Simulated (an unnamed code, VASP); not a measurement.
# H107C58N29O10: VASP beside the unnamed code, part 2 of 2

One calculation is typed for both programs; each brings its own data sets. How far apart do they land? The cell is taken from a series of runs on this material, whose earlier steps may have relaxed, scaled, displaced or heated it; both programs get it as it stands.

VASP 6.6.1 and the unnamed code.

So far. Step 2 (VASP: single point, PBEsol): The run ends at a pressure of -0.34 GPa, with forces up to 4.9 eV/Å.

## (3) the unnamed code: single point, PBEsol

Level of this step: the unnamed code beside VASP: Kohn-Sham DFT, plane waves, PBEsol (unnamed code).

The unnamed code runs on its default PAW (the set named soft_2) files.

The same cell, functional and mesh now go to the unnamed code, which takes its cutoff from its data sets.

input.yaml

```yaml
crystal:
  lattice:
    - [13.88095, 0.0, 0.0]
    - [0.0, 13.88095, 0.0]
    - [0.0, 0.0, 13.88095]
  atoms:
    - { symbol: C, position: [0.41595, 0.40502, 0.75613] }
    - { symbol: C, position: [0.41699, 0.30207, 0.77092] }
    - { symbol: "N", position: [0.41685, 0.21879, 0.7717] }
    - { symbol: H, position: [0.46644, 0.41266, 0.69586] }
    - { symbol: H, position: [0.34306, 0.43141, 0.73092] }
    - { symbol: H, position: [0.43928, 0.44799, 0.81493] }
    - { symbol: C, position: [0.37892, 0.69205, 0.51872] }
    - { symbol: C, position: [0.38232, 0.63907, 0.42526] }
    - { symbol: "N", position: [0.36906, 0.59777, 0.35387] }
    - { symbol: H, position: [0.32754, 0.74994, 0.51289] }
    - { symbol: H, position: [0.34393, 0.647, 0.57686] }
    - { symbol: H, position: [0.44691, 0.72318, 0.55024] }
    - { symbol: C, position: [0.98161, 0.2656, 0.4248] }
    - { symbol: C, position: [0.9005, 0.2145, 0.38556] }
    - { symbol: "N", position: [0.83595, 0.17241, 0.35454] }
    - { symbol: H, position: [0.96694, 0.28657, 0.49846] }
    - { symbol: H, position: [0.04328, 0.2164, 0.41093] }
    - { symbol: H, position: [0.00096, 0.32882, 0.38806] }
    - { symbol: C, position: [0.10137, 0.72978, 0.64124] }
    - { symbol: C, position: [0.09562, 0.70164, 0.74137] }
    - { symbol: "N", position: [0.09916, 0.67784, 0.82217] }
    - { symbol: H, position: [0.1609, 0.68969, 0.60762] }
    - { symbol: H, position: [0.03746, 0.72567, 0.60146] }
    - { symbol: H, position: [0.12505, 0.80515, 0.64423] }
    - { symbol: C, position: [0.75624, 0.97432, 0.99956] }
    - { symbol: C, position: [0.75243, 0.02972, 0.91143] }
    - { symbol: "N", position: [0.73616, 0.07743, 0.84553] }
    - { symbol: H, position: [0.69054, 0.99351, 0.03069] }
    - { symbol: H, position: [0.74871, 0.8959, 0.98282] }
    - { symbol: H, position: [0.8182, 0.99186, 0.04477] }
    - { symbol: C, position: [0.61371, 0.28143, 0.30316] }
    - { symbol: C, position: [0.63865, 0.21765, 0.22651] }
    - { symbol: "N", position: [0.65687, 0.16141, 0.16486] }
    - { symbol: H, position: [0.56979, 0.34455, 0.28348] }
    - { symbol: H, position: [0.57162, 0.23787, 0.35954] }
    - { symbol: H, position: [0.68037, 0.31326, 0.3316] }
    - { symbol: C, position: [0.95099, 0.55035, 0.08923] }
    - { symbol: C, position: [0.01202, 0.47009, 0.0839] }
    - { symbol: "N", position: [0.0719, 0.40846, 0.07653] }
    - { symbol: H, position: [0.87956, 0.52827, 0.0791] }
    - { symbol: H, position: [0.9598, 0.58572, 0.16266] }
    - { symbol: H, position: [0.96754, 0.59835, 0.02748] }
    - { symbol: C, position: [0.98439, 0.18761, 0.77551] }
    - { symbol: C, position: [0.97992, 0.15864, 0.67474] }
    - { symbol: "N", position: [0.97558, 0.14091, 0.59092] }
    - { symbol: H, position: [0.05304, 0.16921, 0.80329] }
    - { symbol: H, position: [0.97351, 0.2652, 0.77485] }
    - { symbol: H, position: [0.92907, 0.15674, 0.82112] }
    - { symbol: C, position: [0.282, 0.25664, 0.00529] }
    - { symbol: C, position: [0.22226, 0.30189, 0.93168] }
    - { symbol: "N", position: [0.18178, 0.3392, 0.87006] }
    - { symbol: H, position: [0.24875, 0.18792, 0.02566] }
    - { symbol: H, position: [0.35696, 0.25584, 0.98676] }
    - { symbol: H, position: [0.27927, 0.30021, 0.06701] }
    - { symbol: C, position: [0.06725, 0.4256, 0.60881] }
    - { symbol: C, position: [0.99882, 0.46432, 0.67942] }
    - { symbol: "N", position: [0.93746, 0.49744, 0.72508] }
    - { symbol: H, position: [0.13275, 0.46714, 0.60953] }
    - { symbol: H, position: [0.09117, 0.35804, 0.6353] }
    - { symbol: H, position: [0.03738, 0.41876, 0.53267] }
    - { symbol: C, position: [0.71844, 0.51873, 0.61644] }
    - { symbol: C, position: [0.6488, 0.45707, 0.5635] }
    - { symbol: "N", position: [0.58052, 0.42293, 0.53] }
    - { symbol: H, position: [0.70346, 0.59128, 0.59352] }
    - { symbol: H, position: [0.71273, 0.50884, 0.69422] }
    - { symbol: H, position: [0.79204, 0.49706, 0.59485] }
    - { symbol: C, position: [0.51786, 0.97966, 0.73766] }
    - { symbol: C, position: [0.5038, 0.94742, 0.84041] }
    - { symbol: "N", position: [0.49876, 0.93094, 0.9211] }
    - { symbol: H, position: [0.47853, 0.04499, 0.7218] }
    - { symbol: H, position: [0.59098, 0.01132, 0.72567] }
    - { symbol: H, position: [0.50465, 0.92578, 0.68565] }
    - { symbol: C, position: [0.62887, 0.32674, 0.9648] }
    - { symbol: C, position: [0.55862, 0.35382, 0.03581] }
    - { symbol: "N", position: [0.49731, 0.36561, 0.09241] }
    - { symbol: H, position: [0.6084, 0.25797, 0.92098] }
    - { symbol: H, position: [0.63509, 0.38689, 0.90868] }
    - { symbol: H, position: [0.69694, 0.31046, 0.0017] }
    - { symbol: C, position: [0.78543, 0.67137, 0.84728] }
    - { symbol: C, position: [0.8398, 0.7633, 0.84925] }
    - { symbol: "N", position: [0.88712, 0.83265, 0.84278] }
    - { symbol: H, position: [0.70734, 0.68826, 0.84576] }
    - { symbol: H, position: [0.79777, 0.62611, 0.78244] }
    - { symbol: H, position: [0.80005, 0.6312, 0.91528] }
    - { symbol: C, position: [0.37606, 0.28976, 0.43623] }
    - { symbol: C, position: [0.32132, 0.36949, 0.47997] }
    - { symbol: "N", position: [0.27427, 0.42936, 0.51217] }
    - { symbol: H, position: [0.38993, 0.23364, 0.48416] }
    - { symbol: H, position: [0.35034, 0.26652, 0.36751] }
    - { symbol: H, position: [0.44564, 0.32369, 0.41722] }
    - { symbol: C, position: [0.67821, 0.61413, 0.28984] }
    - { symbol: C, position: [0.73936, 0.53675, 0.2587] }
    - { symbol: "N", position: [0.79783, 0.47716, 0.2458] }
    - { symbol: H, position: [0.72137, 0.65808, 0.34262] }
    - { symbol: H, position: [0.65756, 0.65531, 0.22504] }
    - { symbol: H, position: [0.61045, 0.58359, 0.32014] }
    - { symbol: C, position: [0.69413, 0.95893, 0.30014] }
    - { symbol: C, position: [0.62129, 0.89139, 0.34073] }
    - { symbol: "N", position: [0.56122, 0.84244, 0.37311] }
    - { symbol: H, position: [0.70483, 0.02147, 0.33662] }
    - { symbol: H, position: [0.76924, 0.92666, 0.2897] }
    - { symbol: H, position: [0.67554, 0.97901, 0.22773] }
    - { symbol: C, position: [0.99324, 0.83051, 0.11158] }
    - { symbol: C, position: [0.91818, 0.79845, 0.17879] }
    - { symbol: "N", position: [0.85375, 0.77392, 0.22495] }
    - { symbol: H, position: [0.06696, 0.82551, 0.1416] }
    - { symbol: H, position: [0.99107, 0.78501, 0.04558] }
    - { symbol: H, position: [0.98167, 0.90148, 0.08691] }
    - { symbol: C, position: [0.4708, 0.09621, 0.07118] }
    - { symbol: C, position: [0.44131, 0.12979, 0.16158] }
    - { symbol: "N", position: [0.4101, 0.13082, 0.24196] }
    - { symbol: H, position: [0.49818, 0.1534, 0.02467] }
    - { symbol: H, position: [0.52424, 0.04172, 0.07281] }
    - { symbol: H, position: [0.40793, 0.07239, 0.03187] }
    - { symbol: C, position: [0.95081, 0.2098, 0.11035] }
    - { symbol: C, position: [0.99297, 0.13782, 0.04139] }
    - { symbol: "N", position: [0.03159, 0.08228, 0.98833] }
    - { symbol: H, position: [0.99338, 0.22058, 0.17499] }
    - { symbol: H, position: [0.93431, 0.28225, 0.08422] }
    - { symbol: H, position: [0.87533, 0.18128, 0.13065] }
    - { symbol: C, position: [0.69922, 0.18001, 0.60451] }
    - { symbol: C, position: [0.75534, 0.2419, 0.66502] }
    - { symbol: "N", position: [0.79461, 0.29785, 0.71166] }
    - { symbol: H, position: [0.62372, 0.16721, 0.62733] }
    - { symbol: H, position: [0.69734, 0.20752, 0.52697] }
    - { symbol: H, position: [0.7253, 0.1069, 0.59928] }
    - { symbol: C, position: [0.23766, 0.06041, 0.66292] }
    - { symbol: C, position: [0.20712, 0.00922, 0.57251] }
    - { symbol: "N", position: [0.19564, 0.96558, 0.50178] }
    - { symbol: H, position: [0.26343, 0.12805, 0.64016] }
    - { symbol: H, position: [0.17789, 0.07453, 0.70642] }
    - { symbol: H, position: [0.28742, 0.01827, 0.70262] }
    - { symbol: C, position: [0.14804, 0.0838, 0.26659] }
    - { symbol: C, position: [0.17892, 0.0167, 0.1923] }
    - { symbol: "N", position: [0.2055, 0.96195, 0.13134] }
    - { symbol: H, position: [0.2178, 0.10521, 0.30041] }
    - { symbol: H, position: [0.11326, 0.15093, 0.24383] }
    - { symbol: H, position: [0.10219, 0.04524, 0.31643] }
    - { symbol: C, position: [0.79677, 0.86728, 0.55324] }
    - { symbol: C, position: [0.72157, 0.82346, 0.61259] }
    - { symbol: "N", position: [0.65656, 0.78758, 0.65368] }
    - { symbol: H, position: [0.78463, 0.86389, 0.47899] }
    - { symbol: H, position: [0.80221, 0.94138, 0.5791] }
    - { symbol: H, position: [0.86799, 0.82655, 0.56754] }
    - { symbol: C, position: [0.3708, 0.79492, 0.19793] }
    - { symbol: C, position: [0.4269, 0.72268, 0.13937] }
    - { symbol: "N", position: [0.47141, 0.66703, 0.091] }
    - { symbol: H, position: [0.40495, 0.8619, 0.18253] }
    - { symbol: H, position: [0.29613, 0.7961, 0.17473] }
    - { symbol: H, position: [0.3831, 0.78673, 0.27533] }
    - { symbol: C, position: [0.13917, 0.55811, 0.32524] }
    - { symbol: C, position: [0.12805, 0.66101, 0.3338] }
    - { symbol: "N", position: [0.10696, 0.74268, 0.34804] }
    - { symbol: H, position: [0.16753, 0.53703, 0.25394] }
    - { symbol: H, position: [0.19084, 0.53523, 0.37162] }
    - { symbol: H, position: [0.07188, 0.51631, 0.3317] }
    - { symbol: C, position: [0.26174, 0.86115, 0.90287] }
    - { symbol: C, position: [0.30514, 0.82629, 0.81573] }
    - { symbol: "N", position: [0.33786, 0.78935, 0.74645] }
    - { symbol: H, position: [0.20682, 0.80855, 0.93106] }
    - { symbol: H, position: [0.31542, 0.86377, 0.96313] }
    - { symbol: H, position: [0.21952, 0.93097, 0.89738] }
    - { symbol: C, position: [0.38745, 0.95891, 0.38885] }
    - { symbol: C, position: [0.43716, 0.02992, 0.4448] }
    - { symbol: "N", position: [0.47989, 0.08486, 0.49022] }
    - { symbol: H, position: [0.3205, 0.97795, 0.35824] }
    - { symbol: H, position: [0.43729, 0.94559, 0.32888] }
    - { symbol: H, position: [0.37952, 0.89271, 0.42549] }
    - { symbol: C, position: [0.2706, 0.56974, 0.95512] }
    - { symbol: C, position: [0.22291, 0.60625, 0.03603] }
    - { symbol: "N", position: [0.18336, 0.63778, 0.1014] }
    - { symbol: H, position: [0.2791, 0.49171, 0.96332] }
    - { symbol: H, position: [0.23165, 0.58499, 0.88546] }
    - { symbol: H, position: [0.34338, 0.60086, 0.94268] }
    - { symbol: O, position: [0.9059, 0.0167, 0.246] }
    - { symbol: H, position: [0.93102, 0.00411, 0.31233] }
    - { symbol: H, position: [0.85734, 0.06986, 0.2484] }
    - { symbol: O, position: [0.9834, 0.99577, 0.43616] }
    - { symbol: H, position: [0.96078, 0.04775, 0.48061] }
    - { symbol: H, position: [0.05059, 0.97666, 0.45377] }
    - { symbol: O, position: [0.85658, 0.38222, 0.8826] }
    - { symbol: H, position: [0.83423, 0.34086, 0.82801] }
    - { symbol: H, position: [0.90139, 0.43279, 0.85762] }
    - { symbol: O, position: [0.91587, 0.69478, 0.39336] }
    - { symbol: H, position: [0.97818, 0.73011, 0.40102] }
    - { symbol: H, position: [0.88461, 0.71435, 0.33148] }
    - { symbol: O, position: [0.53036, 0.6734, 0.77151] }
    - { symbol: H, position: [0.48384, 0.72802, 0.77799] }
    - { symbol: H, position: [0.58175, 0.69112, 0.72424] }
    - { symbol: O, position: [0.5475, 0.56835, 0.92299] }
    - { symbol: H, position: [0.53967, 0.60548, 0.86175] }
    - { symbol: H, position: [0.52708, 0.60927, 0.97866] }
    - { symbol: O, position: [0.02318, 0.98571, 0.81096] }
    - { symbol: H, position: [0.03026, 0.01676, 0.87558] }
    - { symbol: H, position: [0.98364, 0.92582, 0.8173] }
    - { symbol: O, position: [0.33856, 0.41476, 0.2225] }
    - { symbol: H, position: [0.39071, 0.40103, 0.17474] }
    - { symbol: H, position: [0.35951, 0.46799, 0.2663] }
    - { symbol: O, position: [0.89338, 0.48597, 0.42088] }
    - { symbol: H, position: [0.8954, 0.55797, 0.41964] }
    - { symbol: H, position: [0.86484, 0.46168, 0.35935] }
    - { symbol: O, position: [0.14313, 0.33104, 0.26101] }
    - { symbol: H, position: [0.21191, 0.34906, 0.27263] }
    - { symbol: H, position: [0.12125, 0.35898, 0.19832] }
kpoints:
  mp_grid: { grid: [1, 1, 1] }
hamiltonian:
  xc: pbesol
scf:
  occupations: { method: fixed }
output:
  forces: true
  stress: true
  populations: true
  dos:
    method: { smearing: { sigma: 0.15 } }
    de: 0.1
    projected: { site_lists: { C: [C], H: [H], "N": ["N"], O: [O] } }
  eigenvalues: true
  write_density: true
  write_potential: true
  volumetric_format: npy
```

Command:

```console
$ dft run input.yaml --threads 8 --pin off --max-ram 15872MiB --backend cpu --events-out ev --progress --plain --runs-dir out
```

Numbers of over 12 decimals in the logs are rounded to 6 here.

What it wrote:

```text
Engine: dft, aarch64-unknown-linux-gnu
Pseudopotentials: kind: paw
Pseudopotential: C, paw, valence charge 4, recommended cutoff 420 eV (normal), C.paw
Pseudopotential: N, paw, valence charge 5, recommended cutoff 420 eV (normal), N.paw
Pseudopotential: H, paw, valence charge 1, recommended cutoff 420 eV (normal), H.paw
Pseudopotential: O, paw, valence charge 6, recommended cutoff 420 eV (normal), O.paw
Functional definition: PBEsol
  exchange = pbesol_x
  correlation = pbesol_c
Crystal: 204 atoms, lattice volume = 2674.592 Å³
Basis set: ecut = 420 eV, 52299 PW (Γ), exchange–correlation on 192×192×192 points (8 copies of the dense FFT grid, shifted against one another)
Bands: 476, of which v1, the nominal top of the filled ones, is band 272 counted from 1 (271 counted from 0)
Symmetry: 1 space group operations
Space group: P1 (ITA 1), of the structure as read, at distance tolerance 1.4e-4 Å
k-points: 1
Non-local potential: C, projectors of the file, l = 0: 2, l = 1: 2, l = 2: 1
Non-local potential: N, projectors of the file, l = 0: 2, l = 1: 2, l = 2: 1
Non-local potential: H, projectors of the file, l = 0: 2, l = 1: 1
Non-local potential: O, projectors of the file, l = 0: 2, l = 1: 2, l = 2: 1
PAW form: soft (Blöchl's): semilocal exchange-correlation on the pseudo side does not see the compensation charge
PAW frozen core: C, regenerated for the run's functional, and the local potential with it (the file was generated under x = pbe(κ = 0.804, μ = 0.219515), c = pbe(β = 0.066725))
PAW frozen core: N, regenerated for the run's functional, and the local potential with it (the file was generated under x = pbe(κ = 0.804, μ = 0.219515), c = pbe(β = 0.066725))
PAW frozen core: O, regenerated for the run's functional, and the local potential with it (the file was generated under x = pbe(κ = 0.804, μ = 0.219515), c = pbe(β = 0.066725))
PAW one-centre angular grid: C, 110 points (default); XC on 64 Gauss nodes
PAW one-centre angular grid: N, 110 points (default); XC on 64 Gauss nodes
PAW one-centre angular grid: H, 110 points (default); XC on 64 Gauss nodes
PAW one-centre angular grid: O, 110 points (default); XC on 64 Gauss nodes
Initial density: superposition of atomic densities (neutral atoms: chi_scale 0, normalization atom), corrected by the library's trained network
Initial wavefunctions: pseudopotential atomic-orbital guess
Functional: x = pbesol(κ = 0.804, μ = 0.123457), c = pbesol(β = 0.046)
SCF iter   1: F=—  HF=-32558.240276 eV  |F-HF|=—  |Δ(HF+E_count)|=         —  Δρ=4.50e-3  dr2=5.56e-1  ethr=1.77e-3  ⟨swp⟩=5.0  Hψ=1634  notcnv=0  defer=200
preconditioner: auto → Resta (q_TF=auto, 2.092 Å⁻¹)  ε∞=2.3  [insulator: Δε(μ)=4.233 eV  Ē_g=14.517 eV  n_scr=436 (ndim 8)  ℏωp=16.7 eV  f_vac=0.245  ε∞_Penn≈2.3]
SCF iter   2: F=—  HF=-32558.220943 eV  |F-HF|=—  |Δ(HF+E_count)|=   1.93e-2  Δρ=2.07e-3  dr2=1.26e-1  ethr=1.02e-4  ⟨swp⟩=2.0  Hψ=829  notcnv=0  defer=202
SCF iter   3: F=—  HF=-32558.238334 eV  |F-HF|=—  |Δ(HF+E_count)|=   1.74e-2  Δρ=1.05e-3  dr2=4.75e-2  ethr=2.31e-5  ⟨swp⟩=3.0  Hψ=557  notcnv=0  defer=202
SCF iter   4: F=—  HF=-32558.246256 eV  |F-HF|=—  |Δ(HF+E_count)|=   7.92e-3  Δρ=6.42e-4  dr2=1.50e-2  ethr=8.73e-6  ⟨swp⟩=4.0  Hψ=546  notcnv=0  defer=202
SCF iter   5: F=—  HF=-32558.245413 eV  |F-HF|=—  |Δ(HF+E_count)|=   8.43e-4  Δρ=2.16e-4  dr2=1.64e-3  ethr=2.75e-6  ⟨swp⟩=3.0  Hψ=557  notcnv=0  defer=202
SCF iter   6: F=—  HF=-32558.245939 eV  |F-HF|=—  |Δ(HF+E_count)|=   5.26e-4  Δρ=1.01e-4  dr2=3.46e-4  ethr=3.02e-7  ⟨swp⟩=2.0  Hψ=825  notcnv=0  defer=201
SCF iter   7: F=—  HF=-32558.246018 eV  |F-HF|=—  |Δ(HF+E_count)|=   7.86e-5  Δρ=5.73e-5  dr2=1.05e-4  ethr=6.35e-8  ⟨swp⟩=2.0  Hψ=529  notcnv=0  defer=201
SCF iter   8: F=—  HF=-32558.246005 eV  |F-HF|=—  |Δ(HF+E_count)|=   1.27e-5  Δρ=1.35e-5  dr2=5.36e-6  ethr=1.92e-8  ⟨swp⟩=2.0  Hψ=528  notcnv=0  defer=200
SCF iter   9: F=—  HF=-32558.248458 eV  |F-HF|=—  |Δ(HF+E_count)|=   2.45e-3  Δρ=9.23e-6  dr2=2.60e-6  ethr=9.85e-10  ⟨swp⟩=2.0  Hψ=748  notcnv=0  defer=201
SCF iter  10: F=—  HF=-32558.248458 eV  |F-HF|=—  |Δ(HF+E_count)|=   1.58e-7  Δρ=2.94e-6  dr2=2.75e-7  ethr=4.78e-10  ⟨swp⟩=2.0  Hψ=550  notcnv=0  defer=201
SCF iter  11: F=-32558.248459 eV  HF=-32558.248459 eV  |F-HF|=2.24e-8  |Δ(HF+E_count)|=   1.50e-7  Δρ=1.13e-6  dr2=3.49e-8  ethr=1.84e-11  ⟨swp⟩=21.0  Hψ=4693  notcnv=0
SCF 1 converged in 11 iterations: F = -32558.248459 eV  dr2 = 3.49e-8
  greatest PAW one-centre occupation: 0.862 electrons in one spin orbital (limit 2), on the O atom at site 189 (counted from 0), in its partial waves of l = 0
[...]
--- Löwdin populations: 204 sites ---
  site symbol       q [e]
     0      C      4.5123
     1      C      3.7680
     2      N      5.2371
     3      H      0.7376
     4      H      0.7509
     5      H      0.7380
     6      C      4.4965
     7      C      3.7649
     8      N      5.2013
     9      H      0.7505
    10      H      0.7523
    11      H      0.7519
    12      C      4.5065
    13      C      3.7514
    14      N      5.2418
    15      H      0.7502
    16      H      0.7533
    17      H      0.7353
    18      C      4.5098
    19      C      3.7722
    20      N      5.2148
    21      H      0.7543
    22      H      0.7417
    23      H      0.7375
[...]
196      H      0.6142
   197      H      0.6087
   198      O      6.7511
   199      H      0.6136
   200      H      0.6231
   201      O      6.7412
   202      H      0.6053
   203      H      0.6211
  spilling = 0.014890 (of n_electrons = 544.000000)
```

Elapsed: 33 s, on 8 threads of Arm Neoverse V1, shared host; peak memory 3.6 GiB.

## (4) Differences

Known differences besides the potentials themselves: fixed occupations in the unnamed code, narrow Gaussian smearing in VASP; the cutoff is 420 eV in the unnamed code and 600 eV in VASP (PREC = Accurate, projectors in real space); the unnamed code makes its cores anew for this functional, VASP keeps those of its PBE data sets. Total energies have different zeros and are not compared.

Both answers:

```csv
quantity,unnamed code,VASP,difference
pressure (GPa),-0.52,-0.34,-0.18
gap on the k mesh (eV),4.294,4.279,+0.016
```

Forces on 9 of the 204 atoms, those with the largest forces and the largest differences (eV/Å; atoms numbered as in POSCAR):

```csv
atom,"unnamed code x, y, z","VASP x, y, z"
C14,"3.779, -3.353, -0.528","3.610, -3.181, -0.508"
C24,"0.754, 1.362, -3.692","0.788, 1.469, -4.211"
C33,"0.284, -4.135, -1.137","0.267, -4.140, -1.116"
C38,"-1.694, -0.698, 4.809","-1.605, -0.696, 4.580"
N65,"-2.616, 2.324, 0.617","-2.431, 2.132, 0.600"
N70,"-0.231, -0.591, 1.778","-0.264, -0.698, 2.303"
N73,"-0.722, 1.278, 0.728","-1.013, 1.649, 0.928"
N83,"-1.823, 2.446, 2.031","-1.672, 2.260, 1.863"
H164,"2.228, -1.235, 2.498","2.241, -1.242, 2.509"
```

The forces differ by 127 meV/Å r.m.s., which is 13.1 % of the r.m.s. force of 0.965 eV/Å (both taken over all components). A gap on the mesh is an upper bound, since the band edges may lie between its points.

## (5) Summary of results

```json
{
 "r.m.s. force difference (single point, PBEsol)": "13 % of the r.m.s. force"
}
```

The r.m.s. force difference is 13 % of the r.m.s. force (single point, PBEsol), beyond the 3 % picked in this series as the mark of a large difference. What causes the difference of the single point, PBEsol pair stays open here. How closely two codes agree says nothing of how well the functional describes the real material.

[Lines on the potential files, build, host, timing and source positions are cut from VASP's logs without a mark.]

[Logs are printed without paths, hosts, clocks, repeated set-up lines and the standing remarks that a program may print on its own settings, such as how far it seeks lower states.]

[Hosts, paths, dates, database ids (printed as entryN), source tags and the programs' standing remarks are cut or masked in the printed files.]

[VASP runs that did not converge can be left out without a line of their own.]
